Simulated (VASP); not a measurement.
Here is a VASP 6.6.1 calculation.

File INCAR:

```
SYSTEM = HfTe2
PREC = Accurate ; ENCUT = 520
EDIFF = 1E-6 ; ISMEAR = 0
SIGMA = 0.01 ; LREAL = .FALSE.
LASPH = .TRUE. ; NELM = 60
ALGO = Fast ; ISIF = 2
LWAVE = .FALSE. ; LCHARG = .FALSE.
LDIPOL = .TRUE. ; IDIPOL = 3
DIPOL = 0.5 0.5 0.500 ; GGA = PE
IVDW = 12 ; NBANDS = 18
```

File KPOINTS:

```
regular mesh
0
G
  12 12 1
  0 0 0
```

POSCAR

```
HfTe2
1.0
    3.8755982640      0.0000000000      0.0000000000
   -1.9377991320      3.3563665515      0.0000000000
    0.0000000000      0.0000000000     32.0000000000
Hf Te
1 2
Direct
    0.0000000000      0.0000000000      0.5000000000
    0.3333333333      0.6666666667      0.5577990587
    0.3333333333      0.6666666667      0.4422009413
```

Potentials or basis: VASP PAW PBE potentials, release 64 (Hf_pv, Te).

The run is started by

```bash
$ cat potpaw_PBE.64/Hf_pv/POTCAR potpaw_PBE.64/Te/POTCAR > POTCAR
$ mpirun -np 1 vasp_std > vasp.out
```

**Question.** Estimate the largest force.

**Answer.** 0.014 eV/Å.

**Question.** What does it give for the band gap on the k mesh?

**Answer.** 0.28 eV, indirect (least direct gap 0.70 eV).

**Question.** What does it give for the dispersion energy per atom?

**Answer.** -0.303 eV.

Forces on the atoms (eV/Å):
```
Hf   0.000  0.000  0.000
Te   0.000  0.000  0.014
Te   0.000  0.000 -0.014
```

Caveat: spin-orbit coupling is left out, which moves the levels of the heavy elements.

Cost: the PBE+D3(BJ) single point behind this (3 atoms in its input) took 3.4 min (wall time) on one MPI rank of Intel Xeon Platinum 8259CL (Skylake/Cascade Lake). The host was shared with other jobs, which can slow a run.
